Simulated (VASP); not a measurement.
All values below come from PBEsol GGA, VASP's PBE PAW potentials (set 64) (plane waves; VASP).

A VASP calculation is set up with these files.

File POSCAR:
```
HgS
1
    0.0000000000     2.9439770392     2.9439770392
    2.9439770392     0.0000000000     2.9439770392
    2.9439770392     2.9439770392     0.0000000000
Hg S
1 1
Direct
  0.0000000000   0.0000000000   0.0000000000
  0.2500000000   0.2500000000   0.2500000000
```

**INCAR**
```
SYSTEM = HgS
PREC = Accurate
ENCUT = 530
EDIFF = 1E-7
NELM = 100
ALGO = Normal
LREAL = .FALSE.
LASPH = .TRUE.
ISMEAR = 1
SIGMA = 0.1
GGA = PS
LMAXMIX = 6
LWAVE = .FALSE.
LCHARG = .FALSE.
IBRION = 6
ISIF = 3
NFREE = 2
POTIM = 0.015
NSW = 1
```

**KPOINTS**
```
Automatic mesh
0
Gamma
10 10 10
0 0 0
```

POTCAR, in this order: Hg S (PBE.64 set). Program: vasp_std.

Output

**OUTCAR**
```
 ion  position               nearest neighbor table
   1  0.000  0.000  0.000-   2 2.55   2 2.55   2 2.55   2 2.55
   2  0.250  0.250  0.250-   1 2.55   1 2.55   1 2.55   1 2.55
  LATTYP: Found a face centered cubic cell.
 ALAT       =     5.8879540784
 Subroutine PRICEL returns:
 Original cell was already a primitive cell.
 Subroutine GETGRP returns: Found 24 space group operations
The static configuration has the point symmetry T_d .
The dynamic configuration has the point symmetry T_d .
 Subroutine INISYM returns: Found 24 space group operations
 Subroutine IBZKPT returns following result:
 Found     47 irreducible k-points:

 Following reciprocal coordinates:
            Coordinates               Weight
  0.000000  0.000000  0.000000      1.000000
  0.100000  0.000000  0.000000      8.000000
  0.200000  0.000000  0.000000      8.000000
  0.300000  0.000000  0.000000      8.000000
  0.400000  0.000000  0.000000      8.000000
  0.500000  0.000000  0.000000      4.000000
  0.100000  0.100000  0.000000      6.000000
  0.200000  0.100000  0.000000     24.000000
  0.300000  0.100000  0.000000     24.000000
  0.400000  0.100000  0.000000     24.000000
  0.500000  0.100000  0.000000     24.000000
 -0.400000  0.100000  0.000000     24.000000
 -0.300000  0.100000  0.000000     24.000000
 -0.200000  0.100000  0.000000     24.000000
 -0.100000  0.100000  0.000000     12.000000
  0.200000  0.200000  0.000000      6.000000
  0.300000  0.200000  0.000000     24.000000
  0.400000  0.200000  0.000000     24.000000
  0.500000  0.200000  0.000000     24.000000
 -0.400000  0.200000  0.000000     24.000000
 -0.300000  0.200000  0.000000     24.000000
 -0.200000  0.200000  0.000000     12.000000
  0.300000  0.300000  0.000000      6.000000
  0.400000  0.300000  0.000000     24.000000
  0.500000  0.300000  0.000000     24.000000
 -0.400000  0.300000  0.000000     24.000000
 -0.300000  0.300000  0.000000     12.000000
  0.400000  0.400000  0.000000      6.000000
  0.500000  0.400000  0.000000     24.000000
 -0.400000  0.400000  0.000000     12.000000
  0.500000  0.500000  0.000000      3.000000
  0.300000  0.200000  0.100000     24.000000
  0.400000  0.200000  0.100000     48.000000
  0.500000  0.200000  0.100000     48.000000
 -0.400000  0.200000  0.100000     24.000000
  0.400000  0.300000  0.100000     24.000000
  0.500000  0.300000  0.100000     48.000000
 -0.400000  0.300000  0.100000     48.000000
 -0.300000  0.300000  0.100000     48.000000
 -0.200000  0.300000  0.100000     24.000000
 Subroutine IBZKPT_HF returns following result:
   k-points           NKPTS =     47   k-points in BZ     NKDIM =     47   number of bands    NBANDS=     13
   number of dos      NEDOS =    301   number of ions     NIONS =      2
   total plane-waves  NPLWV =  32768
   dimension x,y,z NGX =    32 NGY =   32 NGZ =   32
   dimension x,y,z NGXF=    64 NGYF=   64 NGZF=   64
   ions per type =               1   1
   PREC   = accura    normal or accurate (medium, high low for compatibility)
   ISTART =      0    job   : 0-new  1-cont  2-samecut
   ICHARG =      2    charge: 1-file 2-atom 10-const
   ISPIN  =      1    spin polarized calculation?
   LNONCOLLINEAR =      F non collinear calculations
   LSORBIT =      F    spin-orbit coupling
   INIWAV =      1    electr: 0-lowe 1-rand  2-diag
   ENCUT  =  530.0 eV  38.95 Ry    6.24 a.u.   7.82  7.82  7.82*2*pi/ulx,y,z
   NELM   =    100;   NELMIN=  2; NELMDL= -5     # of ELM steps
   EDIFF  = 0.1E-06   stopping-criterion for ELM
   LREAL  =      F    real-space projection
   NLSPLINE    = F    spline interpolate recip. space projectors
...
```

### OUTCAR
```


   1 f  =    5.117955 THz    32.157057 2PiTHz  170.716588 cm-1    21.166150 meV

   2 f  =    5.117955 THz    32.157057 2PiTHz  170.716588 cm-1    21.166150 meV

   3 f  =    5.117955 THz    32.157057 2PiTHz  170.716588 cm-1    21.166150 meV

   4 f/i=    0.000407 THz     0.002559 2PiTHz    0.013585 cm-1     0.001684 meV

   5 f/i=    0.000407 THz     0.002559 2PiTHz    0.013585 cm-1     0.001684 meV

   6 f/i=    0.000407 THz     0.002559 2PiTHz    0.013585 cm-1     0.001684 meV

 ELASTIC MODULI CONTR FROM IONIC RELAXATION (kBar)
 Direction    XX          YY          ZZ          XY          YZ          ZX
 --------------------------------------------------------------------------------
 XX          -0.0000     -0.0000     -0.0000      0.0000     -0.0000     -0.0000
 YY          -0.0000     -0.0000     -0.0000      0.0000      0.0000      0.0000
 ZZ          -0.0000     -0.0000     -0.0000     -0.0000      0.0000     -0.0000
 XY           0.0000      0.0000     -0.0000   -239.9592      0.0000      0.0000
 YZ          -0.0000      0.0000      0.0000      0.0000   -239.9592      0.0000
 ZX          -0.0000      0.0000     -0.0000      0.0000      0.0000   -239.9592
 --------------------------------------------------------------------------------

 TOTAL ELASTIC MODULI (kBar)
 Direction    XX          YY          ZZ          XY          YZ          ZX
 --------------------------------------------------------------------------------
 XX         710.0356    548.4861    548.4861      0.0000     -0.0000     -0.0000
 YY         548.4861    710.0356    548.4861      0.0000     -0.0000      0.0000
 ZZ         548.4861    548.4861    710.0356     -0.0000      0.0000     -0.0000
 XY           0.0000      0.0000     -0.0000    244.2395      0.0000      0.0000
 YZ          -0.0000     -0.0000      0.0000      0.0000    244.2395      0.0000
 ZX          -0.0000      0.0000     -0.0000      0.0000      0.0000    244.2395
 --------------------------------------------------------------------------------
```
(Selected blocks of OUTCAR.)

Finite-difference elastic constants of metals are sensitive to mesh and smearing; shear constants can be off by tens of GPa.

The compound is HgS in the zinc blende structure, metacinnabar; cinnabar is the stable form. It was relaxed first.
